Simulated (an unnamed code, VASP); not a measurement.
**Cross-check of Os (free-standing square Os monolayer, spacing 2.74 A) between VASP and the unnamed code**

One calculation is typed for both programs; each brings its own data sets. How far apart do they land? The cell is taken from a series of runs on this material, whose earlier steps may have relaxed, scaled, displaced or heated it; both programs get it as it stands.

Main program and level: unnamed code; plane waves, with VASP 6.6.1 beside it; PBE, DFT+U.

## (1) Set-up

The cell holds 1 atom: 1 Os. Its edges and angles: a = 2.699 Å, b = 2.699 Å, c = 14.000 Å, α = 90.0°, β = 90.0°, γ = 90.0°. As first built, before any earlier steps moved the atoms or strained the cell (in the runner's words): model lattice. Vacuum lies along c.

## (2) VASP: single point, PBE, DFT+U

With cell and atoms fixed, the geometry can't cause a difference; cores, projectors, grids and the points listed under the comparison can.

Lines of VASP's logs that name or quote its potential files are left out.

File INCAR:

```
PREC = Accurate ; ENCUT = 520
EDIFF = 1E-6 ; ISMEAR = -1
SIGMA = 0.05 ; LREAL = False
LASPH = True ; NELM = 150
ALGO = Normal ; ISIF = 2
LWAVE = False ; LCHARG = True
ISPIN = 2 ; MAGMOM = 0.3
LORBIT = 11 ; LMAXMIX = 4
LDAU = True ; LDAUTYPE = 2
LDAUL = 2 ; LDAUU = 1
LDAUJ = 0 ; LDAUPRINT = 1
GGA = PE ; LELF = True
LVHAR = True ; NBANDS = 14
```

File POSCAR:

```
Os
1.0
    2.6985870400      0.0000000000      0.0000000000
    0.0000000000      2.6985870400      0.0000000000
    0.0000000000      0.0000000000     14.0000000000
Os
1
Direct
    0.0000000000      0.0000000000      0.5000000000
```

File KPOINTS:

```
regular mesh
0
Gamma
  5 5 1
```

Potentials, in the order of the species: Os (PBE family, release 64).

Started as:

```bash
$ mpirun -np 1 vasp_std > vasp.out
```

Numbers of over 12 decimals in the logs are rounded to 6 here.

Output:

```text
[banner, memory and clock lines left out]
POSCAR found type information on POSCAR Os
 POSCAR found :  1 types and       1 ions
 LDA part: xc-table for (Slater+PW92), standard interpolation
 POSCAR, INCAR and KPOINTS ok, starting setup
 FFT: planning ... GRIDC
 FFT: planning ... GRID_SOFT
 FFT: planning ... GRID
 WAVECAR not read
 entering main loop
N       E                     dE             d eps       ncg     rms          rms(c)
DAV:   1     0.377056980194E+02    0.37706E+02   -0.24546E+03   336   0.377E+02
DAV:   2    -0.382803791981E+01   -0.41534E+02   -0.35966E+02   398   0.115E+02
DAV:   3    -0.690527779066E+01   -0.30772E+01   -0.30190E+01   426   0.271E+01
DAV:   4    -0.693064539787E+01   -0.25368E-01   -0.25236E-01   384   0.299E+00
DAV:   5    -0.693076859838E+01   -0.12320E-03   -0.12316E-03   438   0.185E-01    0.651E+00
DAV:   6    -0.650510625571E+01    0.42566E+00   -0.15724E+00   412   0.562E+00    0.257E+00
DAV:   7    -0.624462097971E+01    0.26049E+00   -0.53004E-01   366   0.247E+00    0.186E+00
DAV:   8    -0.602822737951E+01    0.21639E+00   -0.26258E-01   354   0.169E+00    0.134E+00
DAV:   9    -0.586953306495E+01    0.15869E+00   -0.20940E-01   360   0.162E+00    0.816E-01
DAV:  10    -0.617066633975E+01   -0.30113E+00   -0.11611E-01   354   0.127E+00    0.547E-01
DAV:  11    -0.648787621881E+01   -0.31721E+00   -0.15144E-01   336   0.133E+00    0.446E-01
DAV:  12    -0.658435371125E+01   -0.96477E-01   -0.19418E-02   386   0.536E-01    0.218E-01
DAV:  13    -0.664852937803E+01   -0.64176E-01   -0.11305E-02   354   0.397E-01    0.147E-01
DAV:  14    -0.667015943858E+01   -0.21630E-01   -0.27588E-03   354   0.204E-01    0.108E-01
[...]
DAV:  19    -0.667625561803E+01   -0.13181E-03   -0.19369E-05   372   0.190E-02    0.614E-03
DAV:  20    -0.667630089718E+01   -0.45279E-04   -0.60728E-06   390   0.973E-03    0.344E-03
DAV:  21    -0.667635151535E+01   -0.50618E-04   -0.81198E-06   366   0.952E-03    0.260E-03
DAV:  22    -0.667635828379E+01   -0.67684E-05   -0.15557E-06   390   0.518E-03    0.211E-03
DAV:  23    -0.667636119382E+01   -0.29100E-05   -0.74262E-07   366   0.332E-03    0.177E-03
DAV:  24    -0.667636251048E+01   -0.13167E-05   -0.30253E-07   348   0.286E-03    0.119E-03
DAV:  25    -0.667636362248E+01   -0.11120E-05   -0.48977E-07   354   0.266E-03    0.402E-04
DAV:  26    -0.667636390662E+01   -0.28414E-06   -0.35994E-08   384   0.118E-03
   1 F= -.66763639E+01 E0= -.66662056E+01  d E =-.203167E-01  mag=     1.3866
```

Parts of OUTCAR (step 2):

```text
 ion  position               nearest neighbor table
   1  0.000  0.000  0.500-

The overall configuration has the point symmetry D_4h.

----------------------------------------------------------------------------------------

  volume of cell :     101.9532

  direct lattice vectors                    reciprocal lattice vectors
     2.698587040  0.000000000  0.000000000     0.370564294  0.000000000  0.000000000
     0.000000000  2.698587040  0.000000000     0.000000000  0.370564294  0.000000000
     0.000000000  0.000000000 14.000000000     0.000000000  0.000000000  0.071428571

 Following reciprocal coordinates:
            Coordinates               Weight
  0.000000  0.000000  0.000000      1.000000
  0.200000  0.000000  0.000000      4.000000
  0.400000  0.000000  0.000000      4.000000
  0.200000  0.200000  0.000000      4.000000
  0.400000  0.200000  0.000000      8.000000
  0.400000  0.400000  0.000000      4.000000
   k-points           NKPTS =      6   k-points in BZ     NKDIM =      6   number of bands    NBANDS=     14
   number of dos      NEDOS =    301   number of ions     NIONS =      1
   total plane-waves  NPLWV =  43200
   dimension x,y,z NGX =    20 NGY =   20 NGZ =  108
   dimension x,y,z NGXF=    40 NGYF=   40 NGZF=  216
   ions per type =               1
   NGX,Y,Z   is equivalent  to a cutoff of  12.32, 12.32, 12.82 a.u.
   NGXF,Y,Z  is equivalent  to a cutoff of  24.64, 24.64, 25.65 a.u.
 SYSTEM =  unknown system
   PREC   = accura    normal or accurate (medium, high low for compatibility)
   ISTART =      0    job   : 0-new  1-cont  2-samecut
[...]
number of electron       7.9999999 magnetization       1.3863526

 Free energy of the ion-electron system (eV)
  ---------------------------------------------------
  PAW double counting   =       493.86154361     -442.11862207
  entropy T*S    EENTRO =        -0.02031667
  ext. energy  EPLUGINS =         0.00000000
  ---------------------------------------------------
  free energy    TOTEN  =        -6.67636391 eV

  energy without entropy =       -6.65604723  energy(sigma->0) =       -6.66620557

 E-fermi :  -3.4005

 val. band max:       -3.4372276517   @ k =   0.4000   0.0000   0.0000
 cond. band min:      -3.3977722317   @ k =   0.4000   0.0000   0.0000
 fundamental gap:      0.0394554200
 Fermi energy:        -3.4005369308

 spin component 1

 k-point     1 :       0.0000    0.0000    0.0000
  band No.  band energies     occupation
      1     -10.0557      1.00000
      2      -8.1752      1.00000
      3      -5.9750      1.00000
      4      -3.3085      0.13703
      5      -3.3085      0.13703
      6      -2.3316      0.00000
      7      -2.2830      0.00000
      8       1.7313      0.00000
      9       2.7004      0.00000
     10       3.4029      0.00000
     11       6.1578      0.00000
     12       7.1995      0.00000
     13      11.1787      0.00000
     14      12.6684      0.00000

 k-point     2 :       0.2000    0.0000    0.0000
  band No.  band energies     occupation
      1      -9.0753      1.00000
      2      -7.1016      1.00000
      3      -5.6218      1.00000
      4      -5.1365      1.00000
      5      -3.1901      0.01465
      6      -3.1835      0.01285
      7      -0.5724      0.00000
      8       2.5121      0.00000
      9       3.6387      0.00000
     10       4.1646      0.00000
     11       7.1086      0.00000
     12       7.8510      0.00000
     13       8.5264      0.00000
     14      12.1012      0.00000

 k-point     3 :       0.4000    0.0000    0.0000
  band No.  band energies     occupation
      1      -8.1065      1.00000
      2      -6.6455      1.00000
      3      -4.9310      1.00000
      4      -4.3819      1.00000
      5      -3.3978      0.48618
      6      -2.9918      0.00028
      7       1.8156      0.00000
      8       3.3798      0.00000
      9       4.8418      0.00000
     10       5.8907      0.00000
     11       6.4379      0.00000
     12       7.6480      0.00000
     13       8.8185      0.00000
     14       9.7273      0.00000

 k-point     4 :       0.2000    0.2000    0.0000
  band No.  band energies     occupation
      1      -7.7182      1.00000
      2      -6.4904      1.00000
      3      -5.3200      1.00000
      4      -5.2315      1.00000
      5      -4.3587      1.00000
      6      -4.0694      1.00000
      7       0.7952      0.00000
      8       3.2969      0.00000
      9       4.5936      0.00000
     10       4.9351      0.00000
     11       8.1042      0.00000
     12       8.5364      0.00000
     13       9.9188      0.00000
     14      10.1599      0.00000

 k-point     5 :       0.4000    0.2000    0.0000
  band No.  band energies     occupation
      1      -6.7271      1.00000
      2      -6.3775      1.00000
      3      -5.9428      1.00000
      4      -4.6301      1.00000
      5      -4.3421      1.00000
      6      -1.8722      0.00000
      7       3.1977      0.00000
      8       4.2788      0.00000
      9       5.6557      0.00000
     10       6.8866      0.00000
     11       7.2595      0.00000
     12       8.1949      0.00000
     13       9.7452      0.00000
     14      10.6541      0.00000

 k-point     6 :       0.4000    0.4000    0.0000
  band No.  band energies     occupation
      1      -8.0963      1.00000
      2      -5.9585      1.00000
      3      -5.7711      1.00000
      4      -4.2764      1.00000
      5      -2.0391      0.00000
      6       0.0819      0.00000
      7       4.8859      0.00000
      8       5.7273      0.00000
      9       7.9035      0.00000
     10       8.3927      0.00000
     11       8.5231      0.00000
     12       9.5819      0.00000
     13       9.6937      0.00000
     14      11.2036      0.00000
 Fermi energy:        -3.4005369308

 spin component 2

------------------------ aborting loop because EDIFF is reached ----------------------------------------

  FORCE on cell =-STRESS in cart. coord.  units (eV):
  Direction    XX          YY          ZZ          XY          YZ          ZX
  --------------------------------------------------------------------------------------
  augment    16.19914    16.19914    17.56195    -0.00000     0.00000     0.00000
  -------------------------------------------------------------------------------------
  Total       -6.5079483     -6.5079483     -0.0104038      0.0000000      0.0000000      0.0000000
  in kB     -102.2713013   -102.2713013     -0.1634941      0.0000000      0.0000000      0.0000000
  external PRESSURE =     -68.2353656 kB  Pullay stress =       0.0000000 kB

 VOLUME and BASIS-vectors are now :
 -----------------------------------------------------------------------------
  energy-cutoff  :      520.00
  volume of cell :      101.95
      direct lattice vectors                 reciprocal lattice vectors
     2.698587040  0.000000000  0.000000000     0.370564294  0.000000000  0.000000000
     0.000000000  2.698587040  0.000000000     0.000000000  0.370564294  0.000000000
     0.000000000  0.000000000 14.000000000     0.000000000  0.000000000  0.071428571

 POSITION                                       TOTAL-FORCE (eV/Angst)
 -----------------------------------------------------------------------------------
      0.00000      0.00000      7.00000         0.000000      0.000000      0.000000
 -----------------------------------------------------------------------------------
    total drift:                               -0.000000     -0.000000      0.000000

  FREE ENERGIE OF THE ION-ELECTRON SYSTEM (eV)
  ---------------------------------------------------
  free  energy   TOTEN  =        -6.6763639066 eV

  energy  without entropy=       -6.6560472325  energy(sigma->0) =       -6.66620557

 total charge
# of ion       s       p       d       tot
------------------------------------------
    1        0.634   0.262   5.817   6.712

 magnetization (x)
# of ion       s       p       d       tot
------------------------------------------
    1        0.058   0.009   1.281   1.348

[... 6 further parts left out ...]
```

[end of part 1 of 2]

[Lines on the potential files, build, host, timing and source positions are cut from VASP's logs without a mark.]

[Logs are printed without paths, hosts, clocks, repeated set-up lines and the standing remarks that a program may print on its own settings, such as how far it seeks lower states.]

[Hosts, paths, dates, database ids (printed as entryN), source tags and the programs' standing remarks are cut or masked in the printed files.]

[VASP runs that did not converge can be left out without a line of their own.]
